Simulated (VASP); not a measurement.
# MgO (Fm-3m) in VASP: single point with r2SCAN

Aim: the single point of MgO with r2SCAN.

All numbers are computed with VASP 6.6.1; they aren't measurements. Logs are shortened: lines on timing, memory, paths and dates and some standing lists are left out, and cuts for length are marked.

## (1) The cell of the first run

The structure is cubic, space group Fm-3m (No. 225). The conventional cell has a = 4.214 Å, b = 4.214 Å, c = 4.214 Å, α = 90.00°, β = 90.00°, γ = 90.00°. Within 2.8 Å of O (site symmetry m-3m) lie 6 Mg at 2.11 Å. Within 2.8 Å of Mg (site symmetry m-3m) lie 6 O at 2.11 Å.

## (2) Single point, r2SCAN

The input, POSCAR:

```
MgO
1.0
    8.4288080000      0.0000000000      0.0000000000
    0.0000000000      8.4288080000      0.0000000000
    0.0000000000      0.0000000000      8.4288080000
O Mg
32 32
Direct
    0.2500000000      0.0000000000      0.0000000000
    0.2500000000      0.0000000000      0.5000000000
    0.2500000000      0.5000000000      0.0000000000
    0.2500000000      0.5000000000      0.5000000000
    0.7500000000      0.0000000000      0.0000000000
    0.7500000000      0.0000000000      0.5000000000
    0.7500000000      0.5000000000      0.0000000000
    0.7500000000      0.5000000000      0.5000000000
    0.0000000000      0.2500000000      0.0000000000
    0.0000000000      0.2500000000      0.5000000000
    0.0000000000      0.7500000000      0.0000000000
    0.0000000000      0.7500000000      0.5000000000
    0.5000000000      0.2500000000      0.0000000000
    0.5000000000      0.2500000000      0.5000000000
    0.5000000000      0.7500000000      0.0000000000
    0.5000000000      0.7500000000      0.5000000000
    0.0000000000      0.0000000000      0.2500000000
    0.0000000000      0.0000000000      0.7500000000
    0.0000000000      0.5000000000      0.2500000000
    0.0000000000      0.5000000000      0.7500000000
    0.5000000000      0.0000000000      0.2500000000
    0.5000000000      0.0000000000      0.7500000000
    0.5000000000      0.5000000000      0.2500000000
    0.5000000000      0.5000000000      0.7500000000
    0.2500000000      0.2500000000      0.2500000000
    0.2500000000      0.2500000000      0.7500000000
    0.2500000000      0.7500000000      0.2500000000
    0.2500000000      0.7500000000      0.7500000000
    0.7500000000      0.2500000000      0.2500000000
    0.7500000000      0.2500000000      0.7500000000
    0.7500000000      0.7500000000      0.2500000000
    0.7500000000      0.7500000000      0.7500000000
    0.0000000000      0.0000000000      0.0000000000
    0.0000000000      0.0000000000      0.5000000000
    0.0000000000      0.5000000000      0.0000000000
    0.0000000000      0.5000000000      0.5000000000
    0.5000000000      0.0000000000      0.0000000000
    0.5000000000      0.0000000000      0.5000000000
    0.5000000000      0.5000000000      0.0000000000
    0.5000000000      0.5000000000      0.5000000000
    0.2500000000      0.2500000000      0.0000000000
    0.2500000000      0.2500000000      0.5000000000
    0.2500000000      0.7500000000      0.0000000000
    0.2500000000      0.7500000000      0.5000000000
    0.7500000000      0.2500000000      0.0000000000
    0.7500000000      0.2500000000      0.5000000000
    0.7500000000      0.7500000000      0.0000000000
    0.7500000000      0.7500000000      0.5000000000
    0.2500000000      0.0000000000      0.2500000000
    0.2500000000      0.0000000000      0.7500000000
    0.2500000000      0.5000000000      0.2500000000
    0.2500000000      0.5000000000      0.7500000000
    0.7500000000      0.0000000000      0.2500000000
    0.7500000000      0.0000000000      0.7500000000
    0.7500000000      0.5000000000      0.2500000000
    0.7500000000      0.5000000000      0.7500000000
    0.0000000000      0.2500000000      0.2500000000
    0.0000000000      0.2500000000      0.7500000000
    0.0000000000      0.7500000000      0.2500000000
    0.0000000000      0.7500000000      0.7500000000
    0.5000000000      0.2500000000      0.2500000000
    0.5000000000      0.2500000000      0.7500000000
    0.5000000000      0.7500000000      0.2500000000
    0.5000000000      0.7500000000      0.7500000000
```

The input, INCAR.step1:

```
SYSTEM = MgO
PREC = Accurate ; ENCUT = 520
ISMEAR = -1 ; SIGMA = 0.05
LREAL = Auto ; LASPH = .True.
NELM = 80 ; NBANDS = 166
ISYM = 0 ; GGA = PE
ALGO = Normal ; EDIFF = 1E-4
LWAVE = .True. ; LCHARG = .False.
```

The input, INCAR.step2:

```
SYSTEM = MgO
PREC = Accurate ; ENCUT = 520
EDIFF = 1E-6 ; ISMEAR = -1
SIGMA = 0.05 ; LREAL = Auto
LASPH = .True. ; NELM = 80
ALGO = Normal ; ISIF = 2
LWAVE = .False. ; LCHARG = .False.
METAGGA = R2SCAN ; LMIXTAU = .True.
NBANDS = 166 ; ISYM = 0
ISTART = 1
```

The input, KPOINTS:

```
Automatic mesh
0
Gamma
  1 1 1
  0.25 0.25 0.25
```

Potentials or basis: VASP PAW PBE potentials, release 64 (O, Mg).

On the command line:

```sh
$ cat potpaw_PBE.64/O/POTCAR potpaw_PBE.64/Mg/POTCAR > POTCAR
$ cp INCAR.step1 INCAR
$ mpirun -np 1 vasp_std > vasp.out
$ cp INCAR.step2 INCAR
$ mpirun -np 1 vasp_std > vasp.out
```

OUTCAR:

```text
SYSTEM = MgO
   PREC = Accurate
   ENCUT = 520
   EDIFF = 1E-6
   ISMEAR = -1
   LREAL = Auto
   LASPH = .True.
   NELM = 80
   ISIF = 2
   METAGGA = R2SCAN
   ISYM = 0
   ISTART = 1

 ion  position               nearest neighbor table
   1  0.250  0.000  0.000-  33 2.11  37 2.11  41 2.11  43 2.11  49 2.11  50 2.11
   2  0.250  0.000  0.500-  34 2.11  38 2.11  42 2.11  44 2.11  49 2.11  50 2.11
   3  0.250  0.500  0.000-  35 2.11  39 2.11  41 2.11  43 2.11  51 2.11  52 2.11
   4  0.250  0.500  0.500-  36 2.11  40 2.11  42 2.11  44 2.11  51 2.11  52 2.11
   5  0.750  0.000  0.000-  33 2.11  37 2.11  45 2.11  47 2.11  53 2.11  54 2.11
   6  0.750  0.000  0.500-  34 2.11  38 2.11  46 2.11  48 2.11  53 2.11  54 2.11
[... 76 lines left out ...]
  58  0.000  0.250  0.750-   9 2.11  10 2.11  18 2.11  20 2.11  26 2.11  30 2.11  33 2.98  34 2.98
                            35 2.98  36 2.98  41 2.98  42 2.98  45 2.98  46 2.98  50 2.98  52 2.98
  59  0.000  0.750  0.250-  11 2.11  12 2.11  17 2.11  19 2.11  27 2.11  31 2.11  33 2.98  34 2.98
                            35 2.98  36 2.98  43 2.98  44 2.98  47 2.98  48 2.98  49 2.98  51 2.98
  60  0.000  0.750  0.750-  11 2.11  12 2.11  18 2.11  20 2.11  28 2.11  32 2.11  33 2.98  34 2.98
                            35 2.98  36 2.98  43 2.98  44 2.98  47 2.98  48 2.98  50 2.98  52 2.98
  61  0.500  0.250  0.250-  13 2.11  14 2.11  21 2.11  23 2.11  25 2.11  29 2.11  37 2.98  38 2.98
                            39 2.98  40 2.98  41 2.98  42 2.98  45 2.98  46 2.98  49 2.98  51 2.98
  62  0.500  0.250  0.750-  13 2.11  14 2.11  22 2.11  24 2.11  26 2.11  30 2.11  37 2.98  38 2.98
                            39 2.98  40 2.98  41 2.98  42 2.98  45 2.98  46 2.98  50 2.98  52 2.98
  63  0.500  0.750  0.250-  15 2.11  16 2.11  21 2.11  23 2.11  27 2.11  31 2.11  37 2.98  38 2.98
                            39 2.98  40 2.98  43 2.98  44 2.98  47 2.98  48 2.98  49 2.98  51 2.98
  64  0.500  0.750  0.750-  15 2.11  16 2.11  22 2.11  24 2.11  28 2.11  32 2.11  37 2.98  38 2.98
                            39 2.98  40 2.98  43 2.98  44 2.98  47 2.98  48 2.98  50 2.98  52 2.98

IMPORTANT INFORMATION: All symmetrisations will be switched off!
NOSYMM: (Re-)initialisation of all symmetry stuff for point group C_1.

----------------------------------------------------------------------------------------

                                     Primitive cell

  volume of cell :     598.8230

  direct lattice vectors                    reciprocal lattice vectors
     8.428808000  0.000000000  0.000000000     0.118640738  0.000000000  0.000000000
     0.000000000  8.428808000  0.000000000     0.000000000  0.118640738  0.000000000
     0.000000000  0.000000000  8.428808000     0.000000000  0.000000000  0.118640738

  length of vectors
     8.428808000  8.428808000  8.428808000     0.118640738  0.118640738  0.118640738

  position of ions in fractional coordinates (direct lattice)
     0.250000000  0.000000000  0.000000000
     0.250000000  0.000000000  0.500000000
     0.250000000  0.500000000  0.000000000
     0.250000000  0.500000000  0.500000000
[... 193 lines left out ...]
   ISMEAR =    -1;   SIGMA  =   0.05  broadening in eV -4-tet -1-fermi 0-gaus
   EFERMI_NEDOS =   21; number of points for ismear=-14 and -15
   IALGO  =     38    algorithm
   IMIX   =      4    mixing-type and parameters
     AMIX     =   0.40;   BMIX     =  1.00
     AMIX_MAG =   1.60;   BMIX_MAG =  1.00
  volume/ion in A,a.u.               =       9.36        63.14
  Fermi-wavevector in a.u.,A,eV,Ry     =   1.233262  2.330527 20.693577  1.520935
  Thomas-Fermi vector in A             =   2.367999
   LORBIT       =      0    0 simple, 1 ext, 2 COOP (PROOUT), +10 PAW based schemes
   METAGGA = R2SCAN    functional components
   LHFCALC =     F    Hartree Fock is set to
   AEXX    =    0.0000 exact exchange contribution
   IVDW    =     0    specifies the selected vdW correction
   LEPSILON=     F    determine dielectric tensor
   LRPA    =     F    only Hartree local field effects (RPA)
 non-spin polarized calculation
  energy-cutoff  :      520.00
  volume of cell :      598.82
 maximum number of plane-waves:     16125
 NGX is ok and might be reduce to    64
   NGX = 31   NGY = 31   NGZ = 31

 number of electron     255.9999894 magnetization

 Free energy of the ion-electron system (eV)
  ---------------------------------------------------
  ext. energy  EPLUGINS =         0.00000000
  ---------------------------------------------------
  free energy    TOTEN  =      -517.14488388 eV

  energy without entropy =     -517.14488388  energy(sigma->0) =     -517.14488388

 E-fermi :   3.9061     XC(G=0): -11.5856

 val. band max:        2.6593454319   @ k =  -0.2500   0.2500   0.2500
 cond. band min:       9.2519292697   @ k =  -0.2500   0.2500   0.2500
 fundamental gap:      6.5925838378
 Fermi energy:         3.9061478512

 k-point     1 :       0.2500    0.2500    0.2500
  band No.  band energies     occupation
      1     -15.2675      2.00000
      2     -14.8936      2.00000
      3     -14.8936      2.00000
      4     -14.8936      2.00000
      5     -14.5970      2.00000
      6     -14.5970      2.00000
[... 561 lines left out ...]
    139      12.2493      0.00000
    140      12.9040      0.00000
 [bands above 140 left out]

------------------------ aborting loop because EDIFF is reached ----------------------------------------

  FORCE on cell =-STRESS in cart. coord.  units (eV):
  Direction    XX          YY          ZZ          XY          YZ          ZX
  --------------------------------------------------------------------------------------
  -------------------------------------------------------------------------------------
  Total       -8.5804637     -8.5804641     -8.5804703     -0.0000001      0.0000003     -0.0000000
  in kB      -22.9574081    -22.9574094    -22.9574258     -0.0000002      0.0000007     -0.0000001
  external PRESSURE =     -22.9574145 kB  Pullay stress =       0.0000000 kB

 VOLUME and BASIS-vectors are now :
 -----------------------------------------------------------------------------
  energy-cutoff  :      520.00
  volume of cell :      598.82
      direct lattice vectors                 reciprocal lattice vectors
     8.428808000  0.000000000  0.000000000     0.118640738  0.000000000  0.000000000
     0.000000000  8.428808000  0.000000000     0.000000000  0.118640738  0.000000000
     0.000000000  0.000000000  8.428808000     0.000000000  0.000000000  0.118640738

 POSITION                                       TOTAL-FORCE (eV/Angst)
 -----------------------------------------------------------------------------------
      2.10720      0.00000      0.00000         0.000002     -0.000009     -0.000002
      2.10720      0.00000      4.21440         0.000002     -0.000009      0.000002
      2.10720      4.21440      0.00000         0.000000      0.000009     -0.000003
      2.10720      4.21440      4.21440         0.000001      0.000009      0.000003
      6.32161      0.00000      0.00000        -0.000002     -0.000006     -0.000007
      6.32161      0.00000      4.21440        -0.000002     -0.000006      0.000006
[... 56 lines left out ...]
      4.21440      6.32161      2.10720         0.000004     -0.000001     -0.000006
      4.21440      6.32161      6.32161        -0.000004      0.000002      0.000006
 -----------------------------------------------------------------------------------
    total drift:                                0.000000      0.000000     -0.000000

  FREE ENERGIE OF THE ION-ELECTRON SYSTEM (eV)
  ---------------------------------------------------
  free  energy   TOTEN  =      -517.1448838793 eV

  energy  without entropy=     -517.1448838792  energy(sigma->0) =     -517.14488388
```

Wall time 23 min (1 thread of Intel Xeon Platinum 8488C (Sapphire Rapids), shared host); peak memory 0.74 GiB.

Results:

* Free energy: -517.1449 eV
* Pressure: -2.3 GPa
* Band gap on the k mesh: 6.59 eV

Caveat: the k points lie up to 0.75 Å⁻¹ apart; the PAW data sets were made with another functional, which shifts forces and pressure a little; a shifted mesh leaves out Γ, where band edges can lie. A k mesh can miss the band edges.
